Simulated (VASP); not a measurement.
```
Ga
1.0
    2.13429    -3.66388     0.00000
    2.13429     3.66388     0.00000
    0.00000     0.00000     4.31147
Ga
4
Direct
  0.15459   0.84541   0.91637
  0.34541   0.65459   0.41637
  0.65459   0.34541   0.58363
  0.84541   0.15459   0.08363
```

Method: PBEsol GGA, VASP's PBE PAW potentials (set 64) (plane waves; VASP 6.6.1). Settings: 500 eV cut-off, 8×8×7 Γ-centred mesh, first-order Methfessel-Paxton smearing of 0.10 eV, potentials Ga_d.

The starting cell is already compressed, with a calculated pressure of 10.1 GPa. Energy and stress use the plane-wave basis of the starting cell.

Problem. The ions, cell shape and volume at an external pressure of 20.0 GPa are relaxed. Predict the relaxed structure.

Solution. 
```
Ga
1.0
    2.07779    -3.58358     0.00000
    2.07779     3.58358     0.00000
    0.00000     0.00000     4.19590
Ga
4
Direct
  0.15424   0.84576   0.91652
  0.34576   0.65424   0.41652
  0.65424   0.34576   0.58348
  0.84576   0.15424   0.08348
```
Space group Cmce (64), at a tolerance of 0.03 Å.

Problem. How do energy and volume change from the first to the last step?

Solution. The energy (σ→0) changes by +113.8 meV/atom and the volume by -7.3 %, in 7 ionic steps.

The crystal is elemental Ga in the alpha structure. This run relaxes it under an external pressure of 20 GPa, where alpha is no longer gallium's stable phase. Symmetry was kept, so distortions that lower it aren't found.
